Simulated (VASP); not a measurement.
# NaCaF3 (Pm-3m) in VASP: further runs

The runs below take NaCaF3 through single point, relaxation of cell and atoms, with PBE+D3(BJ).

Everything below comes from runs of VASP 6.6.1. Logs are shortened: lines on timing, memory, paths and dates and some standing lists are left out, and cuts for length are marked.

### 1 The cell of the first run

Symmetry: Pm-3m, No. 221, cubic system. Conventional cell: a = 4.399 Å, b = 4.399 Å, c = 4.399 Å, α = 90.00°, β = 90.00°, γ = 90.00°. Na (site symmetry m-3m) has 12 F at 3.11 Å and 8 Ca at 3.81 Å within 4.1 Å. Ca (site symmetry m-3m) has 6 F at 2.20 Å within 2.9 Å. Within 2.9 Å of F (site symmetry 4/mmm) lie 2 Ca at 2.20 Å.

### 2 Single point, PBE+D3(BJ)

INCAR

```
SYSTEM = NaCaF3
  ALGO = Normal
  EDIFF = 1E-6
  ENCUT = 520
  GGA = PE
  ISIF = 2
  ISMEAR = -1
  IVDW = 12
  LASPH = .True.
  LCHARG = .False.
  LREAL = .False.
  LWAVE = .False.
  NBANDS = 27
  NELM = 60
  PREC = Accurate
  SIGMA = 0.02
```

KPOINTS

```
k-points
0
Gamma
  4 4 4
  0 0 0
```

POSCAR

```
NaCaF3
1.0
    4.3985019504      0.0000000000      0.0000000000
    0.0000000000      4.3985019504      0.0000000000
    0.0000000000      0.0000000000      4.3985019504
Na Ca F
1 1 3
Direct
    0.0000000000      0.0000000000      0.0000000000
    0.5000000000      0.5000000000      0.5000000000
    0.5000000000      0.5000000000      0.0000000000
    0.5000000000      0.0000000000      0.5000000000
    0.0000000000      0.5000000000      0.5000000000
```

Potentials or basis: VASP PAW PBE potentials, release 64 (Na_pv, Ca_sv, F).

Run with:

```
> cat potpaw_PBE.64/Na_pv/POTCAR potpaw_PBE.64/Ca_sv/POTCAR potpaw_PBE.64/F/POTCAR > POTCAR
> mpirun -np 1 vasp_std > vasp.out
```

OUTCAR:

```text
SYSTEM = NaCaF3
   EDIFF = 1E-6
   ENCUT = 520
   GGA = PE
   ISIF = 2
   ISMEAR = -1
   IVDW = 12
   LASPH = .True.
   LREAL = .False.
   NELM = 60
   PREC = Accurate
 IVDW          = 12

 ion  position               nearest neighbor table
   1  0.000  0.000  0.000-
   2  0.500  0.500  0.500-   3 2.20   4 2.20   5 2.20   3 2.20   4 2.20   5 2.20
   3  0.500  0.500  0.000-   2 2.20   2 2.20
   4  0.500  0.000  0.500-   2 2.20   2 2.20
   5  0.000  0.500  0.500-   2 2.20   2 2.20

  LATTYP: Found a simple cubic cell.
 ALAT       =     4.3985019504

  Lattice vectors:

 A1 = (   4.3985019504,   0.0000000000,   0.0000000000)
 A2 = (   0.0000000000,   4.3985019504,   0.0000000000)
 A3 = (   0.0000000000,   0.0000000000,   4.3985019504)

Analysis of symmetry for initial positions (statically):
=====================================================================
 Subroutine PRICEL returns:
 Original cell was already a primitive cell.

 Routine SETGRP: Setting up the symmetry group for a
 simple cubic supercell.

 Subroutine GETGRP returns: Found 48 space group operations
 (whereof 48 operations were pure point group operations)
 out of a pool of 48 trial point group operations.

The static configuration has the point symmetry O_h .

Analysis of symmetry for dynamics (positions and initial velocities):
=====================================================================
 Subroutine PRICEL returns:
 Original cell was already a primitive cell.

 Routine SETGRP: Setting up the symmetry group for a
 simple cubic supercell.

 Subroutine GETGRP returns: Found 48 space group operations
 (whereof 48 operations were pure point group operations)
 out of a pool of 48 trial point group operations.

The dynamic configuration has the point symmetry O_h .

 Subroutine INISYM returns: Found 48 space group operations
 (whereof 48 operations are pure point group operations),
 and found     1 'primitive' translations

----------------------------------------------------------------------------------------

                                     Primitive cell

  volume of cell :      85.0970

  direct lattice vectors                    reciprocal lattice vectors
     4.398501950  0.000000000  0.000000000     0.227350132  0.000000000  0.000000000
     0.000000000  4.398501950  0.000000000     0.000000000  0.227350132  0.000000000
     0.000000000  0.000000000  4.398501950     0.000000000  0.000000000  0.227350132

  length of vectors
     4.398501950  4.398501950  4.398501950     0.227350132  0.227350132  0.227350132

  position of ions in fractional coordinates (direct lattice)
     0.000000000  0.000000000  0.000000000
     0.500000000  0.500000000  0.500000000
     0.500000000  0.500000000  0.000000000
     0.500000000  0.000000000  0.500000000
     0.000000000  0.500000000  0.500000000

  ion indices of the primitive-cell ions
   primitive index   ion index
                 1           1
                 2           2
                 3           3
                 4           4
                 5           5

----------------------------------------------------------------------------------------

 KPOINTS: k-points

Automatic generation of k-mesh.
 Grid dimensions read from file:
 generate k-points for:    4    4    4

 Generating k-lattice:

  Cartesian coordinates                     Fractional coordinates (reciprocal lattice)
     0.056837533  0.000000000  0.000000000     0.250000000  0.000000000  0.000000000
     0.000000000  0.056837533  0.000000000     0.000000000  0.250000000  0.000000000
     0.000000000  0.000000000  0.056837533     0.000000000  0.000000000  0.250000000

  Length of vectors
     0.056837533  0.056837533  0.056837533

  Shift w.r.t. Gamma in fractional coordinates (k-lattice)
     0.000000000  0.000000000  0.000000000

 Subroutine IBZKPT returns following result:
 ===========================================

 Found     10 irreducible k-points:

 Following reciprocal coordinates:
            Coordinates               Weight
  0.000000  0.000000  0.000000      1.000000
  0.250000  0.000000  0.000000      6.000000
  0.500000  0.000000  0.000000      3.000000
  0.250000  0.250000  0.000000     12.000000
  0.500000  0.250000  0.000000     12.000000
  0.500000  0.500000  0.000000      3.000000
  0.250000  0.250000  0.250000      8.000000
  0.500000  0.250000  0.250000     12.000000
  0.500000  0.500000  0.250000      6.000000
  0.500000  0.500000  0.500000      1.000000
   k-points           NKPTS =     10   k-points in BZ     NKDIM =     10   number of bands    NBANDS=     27
   number of dos      NEDOS =    301   number of ions     NIONS =      5
   total plane-waves  NPLWV =  46656
   dimension x,y,z NGX =    36 NGY =   36 NGZ =   36
   dimension x,y,z NGXF=    72 NGYF=   72 NGZF=   72
   ions per type =               1   1   3
   NGX,Y,Z   is equivalent  to a cutoff of  13.61, 13.61, 13.61 a.u.
   NGXF,Y,Z  is equivalent  to a cutoff of  27.21, 27.21, 27.21 a.u.
 SYSTEM =  NaCaF3
   PREC   = accura    normal or accurate (medium, high low for compatibility)
   ISTART =      0    job   : 0-new  1-cont  2-samecut
   ICHARG =      2    charge: 1-file 2-atom 10-const
   ISPIN  =      1    spin polarized calculation?
   LNONCOLLINEAR =      F non collinear calculations
   LSORBIT =      F    spin-orbit coupling
   LASPH  =      T    aspherical Exc in radial PAW
   ENCUT  =  520.0 eV  38.22 Ry    6.18 a.u.   8.18  8.18  8.18*2*pi/ulx,y,z
   NELM   =     60;   NELMIN=  2; NELMDL= -5     # of ELM steps
   EDIFF  = 0.1E-05   stopping-criterion for ELM
   LREAL  =      F    real-space projection
   EDIFFG = 0.1E-04   stopping-criterion for IOM
   NSW    =      0    number of steps for IOM
   IBRION =     -1    ionic relax: 0-MD 1-quasi-New 2-CG
   NFREE  =      0    steps in history (QN), initial steepest desc. (CG)
   ISIF   =      2    stress and relaxation
   ISYM   =      2    0-nonsym 1-usesym 2-fastsym
   POTIM  = 0.5000    time-step for ionic-motion
   TEBEG  =    0.0;   TEEND  =   0.0 temperature during run
   PSTRESS=    0.0 pullay stress
   NELECT =      38.0000    total number of electrons
   NUPDOWN=      -1.0000    fix difference up-down
   EMIN   =  10.00;   EMAX   =-10.00  energy-range for DOS
   EFERMI =   0.00;   METHOD = LEGACY
   ISMEAR =    -1;   SIGMA  =   0.02  broadening in eV -4-tet -1-fermi 0-gaus
   EFERMI_NEDOS =   21; number of points for ismear=-14 and -15
   IALGO  =     38    algorithm
   IMIX   =      4    mixing-type and parameters
     AMIX     =   0.40;   BMIX     =  1.00
     AMIX_MAG =   1.60;   BMIX_MAG =  1.00
  volume/ion in A,a.u.               =      17.02       114.85
  Fermi-wavevector in a.u.,A,eV,Ry     =   1.251309  2.364631 21.303652  1.565774
  Thomas-Fermi vector in A             =   2.385263
   LORBIT       =      0    0 simple, 1 ext, 2 COOP (PROOUT), +10 PAW based schemes
   GGA     = PE    functional components
   LHFCALC =     F    Hartree Fock is set to
   AEXX    =    0.0000 exact exchange contribution
   IVDW    =    12    specifies the selected vdW correction
   LEPSILON=     F    determine dielectric tensor
   LRPA    =     F    only Hartree local field effects (RPA)
 non-spin polarized calculation
  energy-cutoff  :      520.00
  volume of cell :       85.10
 maximum number of plane-waves:      2320
 NGX is ok and might be reduce to    36
   NGX = 17   NGY = 17   NGZ = 17

 number of electron      37.9999973 magnetization

 Free energy of the ion-electron system (eV)
  ---------------------------------------------------
  ext. energy  EPLUGINS =         0.00000000
  ---------------------------------------------------
  free energy    TOTEN  =       -24.98134427 eV

  energy without entropy =      -24.98134427  energy(sigma->0) =      -24.98134427

 E-fermi :  -2.0530     XC(G=0):  -8.1518

 val. band max:       -2.5536747473   @ k =   0.5000   0.5000   0.5000
 cond. band min:       2.4993515885   @ k =   0.0000   0.0000   0.0000
 fundamental gap:      5.0530263357
 Fermi energy:        -2.0530011777

 k-point     1 :       0.0000    0.0000    0.0000
  band No.  band energies     occupation
      1     -37.6803      2.00000
      2     -23.8551      2.00000
      3     -23.8551      2.00000
      4     -23.8551      2.00000
      5     -21.8198      2.00000
      6     -21.7022      2.00000
[... 19 lines left out ...]
     26      10.1891      0.00000
     27      10.1892      0.00000

 k-point     2 :       0.2500    0.0000    0.0000
  band No.  band energies     occupation
      1     -37.6769      2.00000
      2     -23.8579      2.00000
      3     -23.8550      2.00000
      4     -23.8550      2.00000
      5     -22.0179      2.00000
      6     -21.7710      2.00000
[... 19 lines left out ...]
     26       9.6653      0.00000
     27      10.3247      0.00000

 k-point     3 :       0.5000    0.0000    0.0000
  band No.  band energies     occupation
      1     -37.6735      2.00000
      2     -23.8607      2.00000
      3     -23.8548      2.00000
      4     -23.8548      2.00000
      5     -22.2333      2.00000
      6     -21.7729      2.00000
[... 19 lines left out ...]
     26      10.1699      0.00000
     27      10.5287      0.00000

 k-point     4 :       0.2500    0.2500    0.0000
  band No.  band energies     occupation
      1     -37.6735      2.00000
      2     -23.8579      2.00000
      3     -23.8573      2.00000
      4     -23.8548      2.00000
      5     -22.0304      2.00000
      6     -21.9915      2.00000
[... 19 lines left out ...]
     26       9.4431      0.00000
     27       9.9277      0.00000
[... 96 lines left out ...]
      4     -23.8560      2.00000
      5     -22.2275      2.00000
      6     -22.0209      2.00000
[... 19 lines left out ...]
     26       9.4936      0.00000
     27       9.8679      0.00000

 k-point     9 :       0.5000    0.5000    0.2500
  band No.  band energies     occupation
      1     -37.6633      2.00000
      2     -23.8584      2.00000
      3     -23.8584      2.00000
      4     -23.8558      2.00000
      5     -22.2251      2.00000
      6     -22.2251      2.00000
[... 19 lines left out ...]
     26       9.1457      0.00000
     27       9.8752      0.00000

 k-point    10 :       0.5000    0.5000    0.5000
  band No.  band energies     occupation
      1     -37.6599      2.00000
      2     -23.8571      2.00000
      3     -23.8571      2.00000
      4     -23.8571      2.00000
      5     -22.2247      2.00000
      6     -22.2247      2.00000
[... 19 lines left out ...]
     26       9.7083      0.00000
     27       9.8209      0.00000

------------------------ aborting loop because EDIFF is reached ----------------------------------------

 Edisp (eV)   -0.62483

 E8    (eV) :    -0.2673

  FORCE on cell =-STRESS in cart. coord.  units (eV):
  Direction    XX          YY          ZZ          XY          YZ          ZX
  --------------------------------------------------------------------------------------
  -------------------------------------------------------------------------------------
  Total       0.10548     0.10548     0.10548     0.00000     0.00000    -0.00000
  in kB       1.98602     1.98602     1.98602     0.00000     0.00000    -0.00000
  external pressure =        1.99 kB  Pullay stress =        0.00 kB

 VOLUME and BASIS-vectors are now :
 -----------------------------------------------------------------------------
  energy-cutoff  :      520.00
  volume of cell :       85.10
      direct lattice vectors                 reciprocal lattice vectors
     4.398501950  0.000000000  0.000000000     0.227350132  0.000000000  0.000000000
     0.000000000  4.398501950  0.000000000     0.000000000  0.227350132  0.000000000
     0.000000000  0.000000000  4.398501950     0.000000000  0.000000000  0.227350132

 POSITION                                       TOTAL-FORCE (eV/Angst)
 -----------------------------------------------------------------------------------
      0.00000      0.00000      0.00000         0.000000      0.000000      0.000000
      2.19925      2.19925      2.19925         0.000000      0.000000      0.000000
      2.19925      2.19925      0.00000         0.000000      0.000000      0.000000
      2.19925      0.00000      2.19925         0.000000      0.000000      0.000000
      0.00000      2.19925      2.19925         0.000000      0.000000      0.000000
 -----------------------------------------------------------------------------------
    total drift:                                0.000000      0.000000      0.000000

  FREE ENERGIE OF THE ION-ELECTRON SYSTEM (eV)
  ---------------------------------------------------
  free  energy   TOTEN  =       -25.6061751915 eV

  energy  without entropy=      -25.6061751915  energy(sigma->0) =      -25.60617519
```

Wall time 20 s (1 thread of Intel Xeon Platinum 8259CL at 2.50GHz (Skylake/Cascade Lake), shared host); peak memory 0.21 GiB.

What came out:

* Free energy: -25.6062 eV
* Pressure: 0.2 GPa
* Band gap on the k mesh: 5.05 eV, indirect (least direct gap 5.21 eV)
* Dispersion energy per atom: -0.125 eV

A k mesh can miss the band edges. Expect the measured gap to be larger: semilocal functionals such as PBE lack the derivative discontinuity.

### 3 Relaxation of cell and atoms, PBE+D3(BJ)

This run uses another cell than the first one, of 31.04 Å³/atom, 1.824 times its volume.

INCAR

```
SYSTEM = NaCaF3
ALGO = Normal ; EDIFF = 1E-7
EDIFFG = -0.01 ; ENCUT = 600
GGA = PE ; IBRION = 2
ISIF = 3 ; ISMEAR = -1
IVDW = 12 ; LASPH = .TRUE.
LCHARG = .FALSE. ; LREAL = .FALSE.
LWAVE = .FALSE. ; NELM = 80
NSW = 100 ; PREC = Accurate
SIGMA = 0.02
```

KPOINTS

```
k-points
0
G
  4 4 4
  0 0 0
```

POSCAR, as its differences from that of step 2:

```diff
@@ -2,5 +2,5 @@
 1.0
-    4.3985019504      0.0000000000      0.0000000000
-    0.0000000000      4.3985019504      0.0000000000
-    0.0000000000      0.0000000000      4.3985019504
+    5.3737414632      0.0000000000      0.0000000000
+    0.0000000000      5.3737414632      0.0000000000
+    0.0000000000      0.0000000000      5.3737414632
 Na Ca F
```

Potentials or basis: VASP PAW PBE potentials, release 64 (Na_pv, Ca_sv, F).

Run with:

```
> cat potpaw_PBE.64/Na_pv/POTCAR potpaw_PBE.64/Ca_sv/POTCAR potpaw_PBE.64/F/POTCAR > POTCAR
> mpirun -np 1 vasp_std > vasp.out
```

Run time: 7.5 min. Hardware: 1 thread of Intel Xeon Platinum 8259CL at 2.50GHz (Skylake/Cascade Lake), shared host; peak memory 0.39 GiB.

It converged, with:

```yaml
Free_energy: -25.6913 eV
Relaxed_volume: 17.14 Å³/atom
Relaxed_cell: a = 4.409 Å, b = 4.409 Å, c = 4.409 Å, α = 90.00°, β = 90.00°, γ = 90.00°
Space_group_after_relaxing_to_0.05_Å: Pm-3m (No. 221)
Energy_gained_by_relaxing: 614.5 meV/atom
Ionic_steps: 9
Pressure_after_relaxing: -0.1 GPa
Band_gap_on_the_k_mesh: 5.04 eV, indirect (least direct gap 5.20 eV)
Dispersion_energy_per_atom: -0.124 eV
```

The path:
```tsv
step	energy change (eV)	largest force (eV/Å)	pressure (GPa)	volume (Å³)
1	0.0000	0.0000	-7.73	155.18
2	-1.6555	0.0000	-8.56	123.93
3	0.5601	0.0000	57.70	55.81
4	-2.6413	0.0000	-6.50	103.64
5	-2.9584	0.0000	5.50	78.48
6	-3.0649	0.0000	-1.17	87.75
7	-3.0725	0.0000	-0.14	85.91
8	-3.0711	0.0000	0.54	84.79
9	-3.0726	0.0000	-0.06	85.71
```

Final structure:
```yaml
crystal:
  lattice:
    - [4.40909, 0.00000, 0.00000]
    - [0.00000, 4.40909, 0.00000]
    - [0.00000, 0.00000, 4.40909]
  atoms:
    - { symbol: Na, position: [0.00000, 0.00000, 0.00000] }
    - { symbol: Ca, position: [0.50000, 0.50000, 0.50000] }
    - { symbol: F, position: [0.50000, 0.50000, 0.00000] }
    - { symbol: F, position: [0.50000, 0.00000, 0.50000] }
    - { symbol: F, position: [0.00000, 0.50000, 0.50000] }
```

Levels at points of the mesh, in eV from the valence-band top:
```
           k point  band 17  band 18  band 19  band 20  band 21  band 22
(0.00, 0.00, 0.00)    -0.16    -0.16    -0.16     5.04     9.40     9.40
(0.50, 0.00, 0.00)    -0.50    -0.21    -0.21     7.09     7.98     9.53
(0.50, 0.50, 0.00)    -0.68    -0.41    -0.01     8.09     9.45     9.45
(0.50, 0.50, 0.50)     0.00     0.00     0.00     8.37     9.89     9.89
```

Caveat: the volume moved by over 15 % at a fixed basis, so the end points are rough. As with any semilocal functional, this PBE gap is likely too small.
